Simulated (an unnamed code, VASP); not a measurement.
**PtSe2 in two plane-wave programs**

Aim: how closely do two programs agree when they are given the same cell, functional and k mesh? Of the first pair: The structure shown is the start of the unnamed-code relaxation below; VASP solves that cell, so the two are compared at the walk's first step.

Method: plane waves, with VASP 6.6.1 beside it; PBE, in the unnamed code.

## (1) Starting point

The cell holds 3 atoms: 1 Pt and 2 Se. Its edges and angles: a = 3.650 Å, b = 3.650 Å, c = 30.460 Å, α = 90.0°, β = 90.0°, γ = 120.0°. Vacuum lies along c. The height across the vacuum is the one that the program set for its solve, not the one typed.

## (2) the unnamed code: relaxation, PBE

The unnamed code runs on its PAW soft_1 files.

The two programs are compared at the cell with which this relaxation starts, whose forces are those of its first step.

File input.yaml:

```yaml
crystal:
  lattice:
    - [3.65, 0.0, 0.0]
    - [-1.825, 3.16099, 0.0]
    - [0.0, 0.0, 20.0]
  atoms:
    - { symbol: Pt, position: [0.333333, 0.666667, 0.5] }
    - { symbol: Se, position: [0.666667, 0.333333, 0.58325] }
    - { symbol: Se, position: [0.666667, 0.333333, 0.41675] }
  periodic: [true, true, false]
kpoints:
  mp_grid: { grid: [6, 6, 1] }
hamiltonian:
  xc: pbe
  pseudopotentials: { kind: paw, paw: { folder: soft_1 } }
scf:
  occupations: { method: gaussian, width: 0.1 }
output:
  forces: true
  stress: true
  eigenvalues: true
relax:
  adjacent_minimum: "off"
  f_tol: 0.05
  max_steps: 80
  cell: { stress_2d_tol: 0.02 }
```

Started as:

```
> dft run input.yaml --threads 4 --pin off --max-ram 16384MiB --backend cpu --events-out ev --progress --plain --runs-dir out
```

Numbers of over 12 decimals in the logs are rounded to 6 here.

The program printed:

```text
Warning: crystal.periodic: the lattice vector that does not repeat stood 0.000° off the slab's normal, 20.000 Å along it as the deck builds it. The run solves the slab on a vector along the normal, 30.460 Å long, with every atom where it was (on the deck's vector they left 16.67 Å outside them, and the widest stretch free of ions among them is 1.67 Å). A fractional position that the run reports is one of the run's ce [...]
Warning: the atoms were moved onto the symmetric positions of the space group found under crystal.symmetry.tolerance 1.0e-5 (fractional; no operation is sought that the atoms, as they stand in a round, miss by more than twice it, and no atom is moved by as much as it), and the run uses the moved positions. Before a round's move an operation carried an atom to 4.87e-6 Å from where it should land, the largest such dist [...]
[...]
Crystal: 3 atoms, lattice volume = 346.729 Å³
Basis set: ecut = 420 eV, 6665 PW (Γ), exchange–correlation on 50×50×432 points (8 copies of the dense FFT grid, shifted against one another)
iter 1 solved again at ethr=6.28e-7 eV; its pass at ethr=3.10e-3 eV (dr2=3.14e-4 eV) is discarded
SCF iter   1: F=—  HF=-23462.718690 eV  |F-HF|=—  |Δ(HF+E_count)|=         —  Δρ=3.72e-4  dr2=2.76e-4  ethr=6.28e-7  ⟨swp⟩=3.9  Hψ=1175  notcnv=0
preconditioner: auto → LDOS  [insulator: Δε(μ)=0.367 eV  Ē_g=8.891 eV  σ=0.100 eV  W_gap=0.72  n_scr=18 (ndim 8)  ℏωp=9.4 eV  f_vac=0.779  D(μ)=4.13/eV (n_scr^D=14)  ε∞_Penn≈2.1  β→1.0]
SCF iter   2: F=—  HF=-23462.718794 eV  |F-HF|=—  |Δ(HF+E_count)|=   1.04e-4  Δρ=1.62e-4  dr2=2.21e-4  ethr=5.53e-7  ⟨swp⟩=2.9  Hψ=411  notcnv=0
SCF iter   3: F=—  HF=-23462.718745 eV  |F-HF|=—  |Δ(HF+E_count)|=   4.89e-5  Δρ=6.45e-5  dr2=2.31e-5  ethr=4.41e-7  ⟨swp⟩=3.7  Hψ=458  notcnv=0
SCF iter   4: F=—  HF=-23462.718745 eV  |F-HF|=—  |Δ(HF+E_count)|=   2.37e-9  Δρ=2.54e-5  dr2=6.67e-6  ethr=4.62e-8  ⟨swp⟩=3.6  Hψ=422  notcnv=0
SCF iter   5: F=—  HF=-23462.718746 eV  |F-HF|=—  |Δ(HF+E_count)|=   1.33e-6  Δρ=7.34e-6  dr2=3.68e-7  ethr=1.33e-8  ⟨swp⟩=3.0  Hψ=331  notcnv=0
SCF iter   6: F=-23462.718746 eV  HF=-23462.718746 eV  |F-HF|=2.80e-8  |Δ(HF+E_count)|=   2.91e-7  Δρ=1.35e-6  dr2=2.09e-8  ethr=6.00e-10  ⟨swp⟩=11.4  Hψ=1011  notcnv=0
SCF 3 converged in 6 iterations: F = -23462.718746 eV  dr2 = 2.09e-8
relax step   3: F+E_penalty+E_count = -23462.71874648 eV  Δ(F+E_penalty+E_count) = -2.102e-3 eV  max|allowed force component| = 4.152e-2 eV/Å  Δτ_max = 0.0168 Å  P = -0.159 N/m  Ω = 346.729 Å³  energy of the carried Pulay correction = +1.349e-4 eV  fix = [c, alpha, beta]  reactions: c -0.000 N/m  (6 SCF iters, dr2 threshold 3.00e-7 eV, accepted)
[...]
relax step   4: F+E_penalty+E_count = -23462.71892875 eV  Δ(F+E_penalty+E_count) = -1.823e-4 eV  max|allowed force component| = 4.332e-4 eV/Å  Δτ_max = 0.0031 Å  P = -0.012 N/m  Ω = 346.472 Å³  energy of the carried Pulay correction = +1.424e-4 eV  fix = [c, alpha, beta]  reactions: c -0.000 N/m  (5 SCF iters, dr2 threshold 3.57e-8 eV, accepted)
[...]
relax step   5: F+E_penalty+E_count = -23462.71870971 eV  Δ(F+E_penalty+E_count) = +2.190e-4 eV  max|allowed force component| = 2.686e-4 eV/Å  Δτ_max = 0.0000 Å  P = -0.006 N/m  Ω = 346.472 Å³  fix = [c, alpha, beta]  reactions: c -0.000 N/m  stress off target by 6.42e-3 N/m on what of the cell is left free  SCF on the basis re-selected at this cell (its energy is not comparable with the rows above)  (8 SCF iters)
basis re-selected at this cell: Δ(F+E_penalty+E_count) = +2.190e-4 eV, ΔP = +0.006 N/m vs the last step (what re-selecting the basis moved, of the pressure what is left beyond the Pulay correction that the steps carried, after the strain that the cell walked since its last selection, with what the two solves' SCF thresholds leave and, on support functions, any second-order correction that the steps lacked; it is no m [...]
SCF converged after 8 iterations
Free energy (F): -23462.718710 eV
Harris-Foulkes:  -23462.718710 eV  (|F-HF|=6.55e-11)
Internal energy: -23462.698153 eV  (E = F + TS)
E sigma→0 (E₀):  -23462.708431 eV
Entropy (-TS):   -0.020557 eV (-6.852 meV/atom)
Fermi energy:    -4.832478 eV
--- Per-component energies (eV) ---
  E_band       = -1845.636683
  E_kinetic    = 814.987446
  E_local      = -129396.639126  (includes V_loc(G=0)·N_el)
  E_nonlocal   = -502.831346
  E_hartree    = 64192.225729
  E_xc         = -400.487430
  E_vxc        = -449.387714  (∫ρ·V_xc dr)
  E_paw        = -13745.234659  (= ΣΔE_a)
  E_vpaw       = -696.217735  (= ΣTr[D̂ρ^β])
  E_aug_tail   = 0.000384  (compensation charges beyond the density's cutoff)
  E_ewald      = 55575.280849
  E_smearing   = -0.020557  (= −TS)
  E_closure    = 0.000000  (closes the sum)
  Σ components = -23462.718710   (vs F -23462.718710, Δ=0.00e0)
--- Forces (eV/Å), atoms counted from 1 ---
  atom   1  Pt     0.00000000     0.00000000     0.00000000
  atom   2  Se     0.00000000    -0.00000000    -0.00026864
  atom   3  Se     0.00000000    -0.00000000     0.00026864
  max |Σ_I F_I| component: 1.43e-16 eV/Å
--- 2D stress c σ (N/m, compression-positive) ---
       -0.006422       0.000000       0.000000
        0.000000      -0.006422       0.000000
        0.000000       0.000000       0.000000
  P = ½ c Tr σ = -0.0064 N/m
--- Band table (eV; the first three rows and the last of 7) ---
  k-point 0: bands = ["-103.6939", "-58.0826", "-57.7407", "-57.7407", "-53.3304", "-53.3304", "-53.3294", "-53.3294", "-53.3169", "-53.3169", "-53.3157", "-53.3157", "-53.3151", "-53.3074", "-19.7611", "-18.2030", "-11.0609", "-9.5908", "-9.5908", "-8.9870", "-8.9870", "-7.2851", "-6.3051", "-4.1605", "-4.1605", "-3.9424", "-3.9424", "-2.0794", "-0.4159", "-0.3874"]
  k-point 1: bands = ["-103.6938", "-58.0823", "-57.7442", "-57.7417", "-53.3302", "-53.3302", "-53.3297", "-53.3293", "-53.3171", "-53.3168", "-53.3157", "-53.3156", "-53.3150", "-53.3073", "-19.5181", "-18.0913", "-10.7822", "-9.9845", "-9.3315", "-9.2319", "-9.2154", "-7.5927", "-6.1435", "-4.9098", "-4.8828", "-4.5078", "-3.9282", "-0.8692 (-0.8692°)", "0.0254", "0.0284"]
  k-point 2: bands = ["-103.6937", "-58.0818", "-57.7513", "-57.7436", "-53.3302", "-53.3296", "-53.3296", "-53.3290", "-53.3175", "-53.3165", "-53.3158", "-53.3154", "-53.3146", "-53.3071", "-18.9652", "-17.8474", "-10.9669", "-10.0009", "-9.6855", "-9.6084", "-8.6614", "-8.0769", "-6.9969", "-5.9234", "-5.5954", "-4.2941", "-3.5559", "-0.9027", "0.6066", "1.1439"]
  k-point 6: bands = ["-103.6936", "-58.0814", "-57.7511", "-57.7507", "-53.3299", "-53.3297", "-53.3295", "-53.3287", "-53.3179", "-53.3162", "-53.3160", "-53.3151", "-53.3144", "-53.3069", "-18.4906", "-17.6366", "-10.7766", "-10.7604", "-9.6168", "-9.4311", "-8.2684", "-8.2363", "-7.8466", "-7.6578", "-5.4865", "-4.3077", "-3.5914", "-0.3307", "0.2314", "3.1003"]
  ° read free of the cell's end (the report's vacuum.weakly_bound_levels)
--- Relaxed structure (4 steps of the walk, 4 accepted, 1 SCFs on fresh bases) ---
  F+E_penalty+E_count = -23462.71870971 eV   max|allowed force component| = 2.686e-4 eV/Å   (the final SCF, on the basis selected at the relaxed cell)
  cell:  # Å, volume = 346.4721 Å³
    - [3.624131, 0, 0.0]
    - [-1.812065, 3.138589, 0.0]
    - [0.0, 0.0, 30.46]
  atoms:
    - { symbol: Pt, position: [0.333333, 0.666667, 0.328299] }
    - { symbol: Se, position: [0.666667, 0.333333, 0.377010] }
    - { symbol: Se, position: [0.666667, 0.333333, 0.279589] }
```

Elapsed: 11 s, on 4 threads of Arm Neoverse V1, shared host; peak memory 0.65 GiB.

In the SCF lines HF is the Harris–Foulkes energy and dr2 the Hartree energy of the density residual, in eV; the loop may stop once dr2 is under the threshold and the program's other checks hold. Hψ counts applications of the Hamiltonian.

## (3) VASP: single point, PBE, start cell, pair 1

The same cell, functional, mesh and smearing now go to VASP, with its own data sets.

Lines of VASP's logs that name or quote its potential files are left out.

File INCAR:

```
SYSTEM = PtSe2
PREC = Accurate
ENCUT = 400
EDIFF = 1E-06
NELM = 120
ISMEAR = 0
SIGMA = 0.1
LREAL = .FALSE.
ALGO = Normal
GGA = PE
NBANDS = 17
LASPH = .TRUE.
LORBIT = 11
LWAVE = .FALSE.
LCHARG = .FALSE.
ISIF = 2
LDIPOL = .TRUE.
IDIPOL = 3
DIPOL = 0.5 0.5 0.328
LVHAR = .TRUE.
GGA_COMPAT = .FALSE.
NELMDL = -8
KPAR = 2
```

File POSCAR:

```
PtSe2
1.0
    3.6499980000      0.0000000000      0.0000000000
   -1.8249990000      3.1609910000      0.0000000000
    0.0000000000      0.0000000000     30.4600000000
Pt Se
1 2
Direct
    0.3333334388      0.6666668776      0.3282994091
    0.6666667194      0.3333334388      0.3829612607
    0.6666667194      0.3333334388      0.2736375575
```

File KPOINTS:

```
Automatic mesh
0
Gamma
6 6 1
0 0 0
```

PAW data sets: Pt and Se (PBE family, release 64).

Started as:

```
> mpirun -np 2 vasp_std
```

The program printed:

```text
[banner, memory and clock lines left out]
running    2 mpi-ranks, on    1 nodes
 distrk:  each k-point on    1 cores,    2 groups
 distr:  one band on    1 cores,    1 groups

 POSCAR found type information on POSCAR PtSe
 POSCAR found :  2 types and       3 ions
 LDA part: xc-table for (Slater+PW92), standard interpolation
 POSCAR, INCAR and KPOINTS ok, starting setup
 FFT: planning ... GRIDC
 FFT: planning ... GRID_SOFT
 FFT: planning ... GRID
 WAVECAR not read
 entering main loop
       N       E                     dE             d eps       ncg     rms          rms(c)
DAV:   1     0.151947592443E+03    0.15195E+03   -0.59119E+03   238   0.729E+02
DAV:   2     0.440126401849E+01   -0.14755E+03   -0.13987E+03   386   0.145E+02
DAV:   3    -0.129206221712E+02   -0.17322E+02   -0.17180E+02   311   0.634E+01
DAV:   4    -0.131950873779E+02   -0.27447E+00   -0.27402E+00   273   0.955E+00
DAV:   5    -0.131993485287E+02   -0.42612E-02   -0.42606E-02   344   0.117E+00
DAV:   6    -0.131994662688E+02   -0.11774E-03   -0.11774E-03   306   0.186E-01
DAV:   7    -0.131994711066E+02   -0.48378E-05   -0.48377E-05   377   0.323E-02
DAV:   8    -0.131994711171E+02   -0.10457E-07   -0.10605E-07   249   0.179E-03    0.962E+00
DAV:   9    -0.129380322670E+02    0.26144E+00   -0.38405E+00   306   0.172E+01    0.719E+00
DAV:  10    -0.126301593669E+02    0.30787E+00   -0.14939E+00   272   0.115E+01    0.316E+00
DAV:  11    -0.125937955335E+02    0.36364E-01   -0.12328E-01   284   0.277E+00    0.543E-01
DAV:  12    -0.125913650088E+02    0.24305E-02   -0.12594E-02   286   0.944E-01    0.253E-01
DAV:  13    -0.125911525876E+02    0.21242E-03   -0.41945E-03   306   0.414E-01    0.129E-01
DAV:  14    -0.125911158548E+02    0.36733E-04   -0.19555E-04   252   0.986E-02    0.351E-02
DAV:  15    -0.125911161131E+02   -0.25829E-06   -0.27880E-05   291   0.329E-02    0.224E-02
DAV:  16    -0.125911300659E+02   -0.13953E-04   -0.14960E-05   290   0.179E-02    0.632E-03
DAV:  17    -0.125911508652E+02   -0.20799E-04   -0.21514E-06   226   0.780E-03    0.354E-03
DAV:  18    -0.125912030596E+02   -0.52194E-04   -0.12477E-05   255   0.120E-02    0.320E-03
DAV:  19    -0.125912231329E+02   -0.20073E-04   -0.15054E-06   238   0.399E-03    0.165E-03
DAV:  20    -0.125912426455E+02   -0.19513E-04   -0.11636E-06   194   0.395E-03    0.111E-03
DAV:  21    -0.125912479198E+02   -0.52742E-05   -0.10992E-07   254   0.140E-03    0.562E-04
DAV:  22    -0.125912526569E+02   -0.47372E-05   -0.18715E-07   209   0.111E-03    0.274E-04
DAV:  23    -0.125912541771E+02   -0.15201E-05   -0.28190E-08   242   0.585E-04    0.192E-04
DAV:  24    -0.125912547694E+02   -0.59238E-06   -0.86824E-09   243   0.284E-04
   1 F= -.12591255E+02 E0= -.12581833E+02  d E =-.188442E-01
```

Parts of OUTCAR (step 3):

```text
ion  position               nearest neighbor table
   1  0.333  0.667  0.328-   3 2.69   2 2.69   3 2.69   3 2.69   2 2.69   2 2.69
   2  0.667  0.333  0.383-   1 2.69   1 2.69   1 2.69
   3  0.667  0.333  0.274-   1 2.69   1 2.69   1 2.69

  LATTYP: Found a hexagonal cell.
 ALAT       =     3.6499980000
 C/A-ratio  =     8.3452100522

 Subroutine GETGRP returns: Found 12 space group operations
 (whereof  6 operations were pure point group operations)

The static configuration has the point symmetry C_3v.
 The point group associated with its full space group is D_3h.

 Found      7 irreducible k-points:

   k-points           NKPTS =      7   k-points in BZ     NKDIM =      7   number of bands    NBANDS=     17

   dimension x,y,z NGX =    24 NGY =   24 NGZ =  200
   dimension x,y,z NGXF=    48 NGYF=   48 NGZF=  400

   ENCUT  =  400.0 eV  29.40 Ry    5.42 a.u.   5.95  5.95 49.67*2*pi/ulx,y,z

   NELECT =      22.0000    total number of electrons

 k-points in reciprocal lattice and weights: Automatic mesh
   0.00000000  0.00000000  0.00000000       0.028
   0.16666667  0.00000000  0.00000000       0.167
   0.33333333  0.00000000  0.00000000       0.167
   0.50000000 -0.00000000  0.00000000       0.083
   0.16666667  0.16666667  0.00000000       0.167
   0.33333333  0.16666667  0.00000000       0.333
   0.33333333  0.33333333  0.00000000       0.056

 dipolmoment           0.000000      0.000000      0.000002 electrons x Angstroem

 average (electrostatic) potential at core
       1 -77.1917       2 -62.0692       3 -62.0692

 E-fermi :  -3.1440

 k-point     1 :       0.0000    0.0000    0.0000
  band No.  band energies     occupation
    ...
      5      -6.7536      2.00000
      6      -6.4915      2.00000
      7      -6.4915      2.00000
      8      -5.5233      2.00000
      9      -4.8562      2.00000
     10      -2.4066      0.00000
     11      -2.4066      0.00000
     12      -2.2975      0.00000
     13      -2.2975      0.00000
     14      -0.3214      0.00000
    ...

 k-point     2 :       0.1667    0.0000    0.0000
  band No.  band energies     occupation
    ...
      7      -6.5259      2.00000
      8      -5.7060      2.00000
      9      -4.6103      2.00000
     10      -3.1817      1.40609
     11      -3.1759      1.34825
     12      -2.7350      0.00000
     13      -2.2686      0.00000
     14       0.6949      0.00000
     15       1.8906      0.00000
     16       2.0165      0.00000
    ...

 k-point     3 :       0.3333    0.0000    0.0000
  band No.  band energies     occupation
    ...
      7      -5.9453      2.00000
      8      -5.8821      2.00000
      9      -5.3281      2.00000
     10      -3.9389      2.00000
     11      -3.5914      2.00000
     12      -2.7687      0.00000
     13      -2.0621      0.00000
     14       0.6078      0.00000
     15       2.3016      0.00000
     16       2.9892      0.00000
    ...

  Total       -3.6621302     -3.6621302     -5.5154704      0.0000000      0.0000000     -0.0000000
  in kB      -16.6954673    -16.6954674    -25.1447521      0.0000000      0.0000000     -0.0000000
  external PRESSURE =     -19.5118956 kB  Pullay stress =       0.0000000 kB

  energy-cutoff  :      400.00
  volume of cell :      351.44
      direct lattice vectors                 reciprocal lattice vectors
     3.649998000  0.000000000  0.000000000     0.273972753  0.158178242  0.000000000
    -1.824999000  3.160991000  0.000000000     0.000000000  0.316356484  0.000000000
     0.000000000  0.000000000 30.460000000     0.000000000  0.000000000  0.032829941

 POSITION                                       TOTAL-FORCE (eV/Angst)
 -----------------------------------------------------------------------------------
     -0.00000      2.10733     10.00000         0.000000      0.000000      0.000000
      1.82500      1.05366     11.66500        -0.000000     -0.000000     -1.648514
      1.82500      1.05366      8.33500        -0.000000     -0.000000      1.648514
 -----------------------------------------------------------------------------------
    total drift:                                0.000000     -0.000406      0.000058

  FREE ENERGIE OF THE ION-ELECTRON SYSTEM (eV)
  ---------------------------------------------------
  free  energy   TOTEN  =       -12.5912547694 eV

  energy  without entropy=      -12.5724105602  energy(sigma->0) =      -12.58183266

 vacuum level on the upper side and lower side of the slab         1.903         1.903

 total charge
# of ion       s       p       d       tot
------------------------------------------
    1        0.564   0.453   7.974   8.991
    2        1.499   2.112   0.037   3.648
    3        1.499   2.112   0.037   3.648
--------------------------------------------------
tot          3.562   4.677   8.048  16.287

[... 3 further parts left out ...]
```

The run ends at a pressure of -1.95 GPa, with forces up to 1.6 eV/Å.

## (4) Differences

Known differences besides the potentials themselves: the unnamed code cuts the interaction across the vacuum, VASP repeats the sheet with a dipole correction (LDIPOL); the data sets hold 50 valence electrons in the unnamed code (on its PAW soft_1 files) and 22 in VASP; the unnamed code takes its cutoff from its data sets, VASP runs at 400 eV. Total energies have different zeros and are not compared.

Forces (eV/Å; atoms numbered as in POSCAR):

```csv
atom,"unnamed code x, y, z","VASP x, y, z"
Pt1,"0.000, 0.000, 0.000","0.000, 0.000, 0.000"
Se2,"0.000, 0.000, -1.644","0.000, 0.000, -1.649"
Se3,"0.000, 0.000, 1.644","0.000, 0.000, 1.649"
```

The forces differ by 2.3 meV/Å r.m.s., which is 0.3 % of the r.m.s. force of 0.777 eV/Å (both taken over all components). Where the cell holds vacuum, a pressure given here is an average over it and none of the material.

## (5) the unnamed code: relaxation, PBE

This run makes the geometry at which the two programs are then compared.

The structure compared here is the end of the unnamed-code relaxation.

This is the run of step 2 again, met here at its other cell.

## (6) VASP: single point, PBE, relaxed cell, pair 2

The same cell, functional, mesh and smearing now go to VASP, with its own data sets.

INCAR is that of step 3.

File POSCAR:

```
PtSe2
1.0
    3.6241308874      0.0000000000      0.0000000000
   -1.8120654437      3.1385894152      0.0000000000
    0.0000000000      0.0000000000     30.4600000000
Pt Se
1 2
Direct
    0.3333333333      0.6666666667      0.3282994091
    0.6666666667      0.3333333333      0.3770101079
    0.6666666667      0.3333333333      0.2795887102
```

KPOINTS is that of step 3.

Started as:

```
> mpirun -np 2 vasp_std
```

The program printed:

```text
[... set-up lines as in an earlier step ...]
 entering main loop
       N       E                     dE             d eps       ncg     rms          rms(c)
DAV:   1     0.158138703862E+03    0.15814E+03   -0.59278E+03   238   0.735E+02
DAV:   2     0.455709407384E+01   -0.15358E+03   -0.14460E+03   386   0.148E+02
DAV:   3    -0.132048098654E+02   -0.17762E+02   -0.17576E+02   302   0.642E+01
DAV:   4    -0.135171798946E+02   -0.31237E+00   -0.30892E+00   299   0.975E+00
[...]
DAV:  21    -0.129452329213E+02   -0.42169E-05   -0.18356E-07   218   0.110E-03    0.449E-04
DAV:  22    -0.129452347219E+02   -0.18007E-05   -0.54097E-08   244   0.101E-03    0.218E-04
DAV:  23    -0.129452351957E+02   -0.47376E-06   -0.87879E-09   250   0.336E-04
   1 F= -.12945235E+02 E0= -.12934913E+02  d E =-.206443E-01
```

OUTCAR, selected parts (step 6):

```text
  Total       -0.0237280     -0.0237280     -0.0242888      0.0000000      0.0000000     -0.0000000
  in kB       -0.1097247     -0.1097247     -0.1123178      0.0000000      0.0000000     -0.0000000
  external PRESSURE =      -0.1105891 kB  Pullay stress =       0.0000000 kB

 POSITION                                       TOTAL-FORCE (eV/Angst)
 -----------------------------------------------------------------------------------
     -0.00000      2.09239     10.00000        -0.000000     -0.000000      0.000000
      1.81207      1.04620     11.48373         0.000000      0.000000      0.001261
      1.81207      1.04620      8.51627        -0.000000      0.000000     -0.001261
 -----------------------------------------------------------------------------------
    total drift:                                0.000000     -0.000000      0.000036

  FREE ENERGIE OF THE ION-ELECTRON SYSTEM (eV)
  ---------------------------------------------------
  free  energy   TOTEN  =       -12.9452351957 eV

  energy  without entropy=      -12.9245909052  energy(sigma->0) =      -12.93491305

[... 1 part as in an earlier step ...]

[... 2 further parts left out ...]
[key lines of the parts left out:]
E-fermi :  -2.8854
```

The run ends at a pressure of -0.01 GPa, with forces up to 0.0013 eV/Å.

(Part 1 of 2 ends here.)

[Lines on the potential files, build, host, timing and source positions are cut from VASP's logs without a mark.]

[Logs are printed without paths, hosts, clocks, repeated set-up lines and the standing remarks that a program may print on its own settings, such as how far it seeks lower states.]

[Hosts, paths, dates, database ids (printed as entryN), source tags and the programs' standing remarks are cut or masked in the printed files.]

[VASP runs that did not converge can be left out without a line of their own.]
